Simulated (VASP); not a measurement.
Method: r2SCAN meta-GGA, VASP's PBE PAW potentials (set 64) (plane waves; VASP).

VASP input:

File POSCAR:
```
HgO
1
    3.6050552412     0.0000000000     0.0000000000
   -1.8025276206     3.1220692479     0.0000000000
    0.0000000000     0.0000000000     8.7923125210
Hg O
3 3
Direct
  0.2403023449   0.2403023449   0.5000000000
  0.7596976551   0.0000000000   0.8333330000
  1.0000000000   0.7596976551   0.1666670000
  0.5411888445   0.5411888445   0.0000000000
  0.4588111555   0.0000000000   0.3333330000
  1.0000000000   0.4588111555   0.6666670000
```

**INCAR**
```
SYSTEM = HgO
PREC = Accurate
ENCUT = 520
EDIFF = 1E-6
NELM = 100
ALGO = Normal
LREAL = .FALSE.
LASPH = .TRUE.
ISMEAR = 0
SIGMA = 0.05
METAGGA = R2SCAN
LMIXTAU = .TRUE.
LMAXMIX = 6
LWAVE = .FALSE.
LCHARG = .FALSE.
IBRION = 2
ISIF = 3
NSW = 60
EDIFFG = -0.02
```

File KPOINTS:
```
Automatic mesh
0
Gamma
6 6 3
0 0 0
```

POTCAR, in this order: Hg O (PBE.64 set). Program: vasp_std.

The resulting files:

OSZICAR:
```
       N       E                     dE             d eps       ncg     rms          rms(c)
DAV:   1     0.323142493229E+03    0.32314E+03   -0.29463E+04  1088   0.169E+03
DAV:   2    -0.159850771000E+03   -0.48299E+03   -0.46826E+03  1208   0.435E+02
DAV:   3    -0.191557600498E+03   -0.31707E+02   -0.31497E+02  1288   0.116E+02
DAV:   4    -0.191895526253E+03   -0.33793E+00   -0.33768E+00  1128   0.129E+01
DAV:   5    -0.191898616018E+03   -0.30898E-02   -0.30882E-02  1312   0.107E+00    0.237E+01
DAV:   6    -0.175984623783E+03    0.15914E+02   -0.24712E+01  1584   0.613E+01    0.197E+01
DAV:   7    -0.169798686263E+03    0.61859E+01   -0.37237E+00  1088   0.140E+01    0.134E+01
DAV:   8    -0.173472106545E+03   -0.36734E+01   -0.42864E+00  1328   0.172E+01    0.479E+00
DAV:   9    -0.167092636010E+03    0.63795E+01   -0.17547E+00  1192   0.147E+01    0.201E+00
DAV:  10    -0.167290133956E+03   -0.19750E+00   -0.19407E-01  1296   0.333E+00    0.188E+00
DAV:  11    -0.167254739729E+03    0.35394E-01   -0.55557E-03  1312   0.555E-01    0.148E+00
DAV:  12    -0.168024513776E+03   -0.76977E+00   -0.23353E-01  1088   0.307E+00    0.122E+00
DAV:  13    -0.168022619806E+03    0.18940E-02   -0.61928E-03  1296   0.485E-01    0.103E+00
DAV:  14    -0.168074592968E+03   -0.51973E-01   -0.54289E-03  1104   0.501E-01    0.752E-01
DAV:  15    -0.168143042951E+03   -0.68450E-01   -0.19583E-02  1088   0.110E+00    0.377E-01
DAV:  16    -0.168152860737E+03   -0.98178E-02   -0.43800E-03  1240   0.453E-01    0.289E-01
DAV:  17    -0.168144773357E+03    0.80874E-02   -0.11102E-03  1088   0.291E-01    0.155E-01
DAV:  18    -0.168155041267E+03   -0.10268E-01   -0.42160E-03  1088   0.477E-01    0.160E-01
DAV:  19    -0.168155217484E+03   -0.17622E-03   -0.15270E-04  1336   0.977E-02    0.119E-01
DAV:  20    -0.168155177196E+03    0.40287E-04   -0.10331E-05  1088   0.313E-02    0.778E-02
DAV:  21    -0.168155201222E+03   -0.24026E-04   -0.97894E-06  1232   0.210E-02    0.507E-02
DAV:  22    -0.168155234312E+03   -0.33090E-04   -0.25938E-05  1104   0.335E-02    0.202E-02
DAV:  23    -0.168155249253E+03   -0.14942E-04   -0.37497E-06  1160   0.146E-02    0.108E-02
DAV:  24    -0.168155247169E+03    0.20844E-05   -0.36005E-07   576   0.500E-03    0.758E-03
DAV:  25    -0.168155250257E+03   -0.30875E-05   -0.11079E-07   552   0.257E-03    0.655E-03
DAV:  26    -0.168155250243E+03    0.13865E-07   -0.61930E-08   544   0.201E-03
   1 F= -.16815525E+03 E0= -.16815525E+03  d E =-.168155E+03
       N       E                     dE             d eps       ncg     rms          rms(c)
DAV:   1    -0.168354613411E+03   -0.19936E+00   -0.54317E+00  1136   0.206E+01    0.390E+00
DAV:   2    -0.168170947962E+03    0.18367E+00   -0.55205E-01  1144   0.622E+00    0.159E+00
DAV:   3    -0.168153720679E+03    0.17227E-01   -0.30542E-02  1152   0.178E+00    0.155E+00
DAV:   4    -0.168142567108E+03    0.11154E-01   -0.16790E-02  1088   0.117E+00    0.498E-01
DAV:   5    -0.168150980508E+03   -0.84134E-02   -0.93601E-03  1088   0.921E-01    0.710E-02
DAV:   6    -0.168154987862E+03   -0.40074E-02   -0.21898E-03  1104   0.460E-01    0.545E-02
DAV:   7    -0.168155297094E+03   -0.30923E-03   -0.12010E-04  1304   0.861E-02    0.234E-02
DAV:   8    -0.168155382264E+03   -0.85169E-04   -0.13276E-04  1088   0.929E-02    0.172E-02
DAV:   9    -0.168155414849E+03   -0.32586E-04   -0.18387E-05  1120   0.325E-02    0.647E-03
DAV:  10    -0.168155424139E+03   -0.92894E-05   -0.19195E-06   784   0.128E-02    0.186E-03
DAV:  11    -0.168155419673E+03    0.44653E-05   -0.61342E-07   664   0.778E-03    0.150E-03
DAV:  12    -0.168155420598E+03   -0.92418E-06   -0.16072E-07   544   0.321E-03
   2 F= -.16815542E+03 E0= -.16815542E+03  d E =-.170355E-03
       N       E                     dE             d eps       ncg     rms          rms(c)
DAV:   1    -0.168210554239E+03   -0.55135E-01   -0.13504E+00  1136   0.102E+01    0.185E+00
DAV:   2    -0.168163581777E+03    0.46972E-01   -0.14074E-01  1144   0.316E+00    0.738E-01
DAV:   3    -0.168159635783E+03    0.39460E-02   -0.80770E-03  1160   0.892E-01    0.711E-01
DAV:   4    -0.168156608575E+03    0.30272E-02   -0.40973E-03  1088   0.582E-01    0.212E-01
DAV:   5    -0.168159507473E+03   -0.28989E-02   -0.23435E-03  1088   0.459E-01    0.493E-02
DAV:   6    -0.168160120913E+03   -0.61344E-03   -0.48645E-04  1104   0.215E-01    0.244E-02
DAV:   7    -0.168160249351E+03   -0.12844E-03   -0.40715E-05  1264   0.505E-02    0.161E-02
DAV:   8    -0.168160266863E+03   -0.17512E-04   -0.36073E-05  1088   0.459E-02    0.734E-03
DAV:   9    -0.168160274984E+03   -0.81209E-05   -0.64454E-06   968   0.199E-02    0.321E-03
DAV:  10    -0.168160270482E+03    0.45017E-05   -0.56276E-07   696   0.713E-03    0.911E-04
DAV:  11    -0.168160273551E+03   -0.30689E-05   -0.16081E-07   552   0.394E-03    0.446E-04
DAV:  12    -0.168160273067E+03    0.48376E-06   -0.63207E-08   544   0.196E-03
   3 F= -.16816027E+03 E0= -.16816027E+03  d E =-.502282E-02
```

OUTCAR:
```
------------------------ aborting loop because EDIFF is reached ----------------------------------------
  FORCE on cell =-STRESS in cart. coord.  units (eV):
  Direction    XX          YY          ZZ          XY          YZ          ZX
  --------------------------------------------------------------------------------------
  Total        0.0495347      0.0495347     -0.0510071      0.0000000      0.0000000      0.0000000
  in kB        0.7938715      0.7938714     -0.8174696      0.0000000      0.0000000      0.0000000
  external PRESSURE =       0.2567578 kB  Pullay stress =       0.0000000 kB
  volume of cell :       99.97
      direct lattice vectors                 reciprocal lattice vectors
     3.615533274  0.000000000  0.000000000     0.276584372  0.159686071  0.000000000
    -1.807766637  3.131143489  0.000000000     0.000000000  0.319372141  0.000000000
     0.000000000  0.000000000  8.830683551    -0.000000000 -0.000000000  0.113241517
 POSITION                                       TOTAL-FORCE (eV/Angst)
 -----------------------------------------------------------------------------------
      0.43453      0.75263      4.41534         0.003603      0.006241      0.000000
      2.74647      0.00000      7.35890        -0.007207      0.000000     -0.000000
     -1.37323      2.37851      1.47178         0.003603     -0.006241      0.000000
      0.97677      1.69182      0.00000         0.003299      0.005714      0.000000
      1.66199      0.00000      2.94356        -0.006598      0.000000     -0.000000
      2.78454      1.43933      5.88713         0.003299     -0.005714      0.000000
 -----------------------------------------------------------------------------------
    total drift:                               -0.005227      0.004354      0.000031
  FREE ENERGIE OF THE ION-ELECTRON SYSTEM (eV)
  ---------------------------------------------------
  free  energy   TOTEN  =      -168.1602730675 eV

  energy  without entropy=     -168.1602730674  energy(sigma->0) =     -168.16027307

 reached required accuracy - stopping structural energy minimisation
```
(Selected blocks of OUTCAR.)

File CONTCAR:
```
HgO
   1.00000000000000
     3.6155332742738007    0.0000000000000000    0.0000000000000000
    -1.8077666371369003    3.1311434892149181    0.0000000000000000
     0.0000000000000000    0.0000000000000000    8.8306835514749018
  Hg              O
     3     3
Direct
     0.2403699935751479    0.2403699935751265    0.5000000000000000
     0.7596300064248308    0.0000000000000000    0.8333330000000032
     0.0000000000000213    0.7596300064248734    0.1666669999999968
     0.5403187070434677    0.5403187070437421    0.0000000000000000
     0.4596812929568067    0.0000000000000000    0.3333330000000032
     0.9999999999997256    0.4596812929562579    0.6666669999999968
```

The structure comes from a computed database's HgO entry (P3_121); how it stands against other phases isn't given here. This run relaxes it. Symmetry was kept, so distortions that lower it aren't found. The start is the result of an earlier pass.
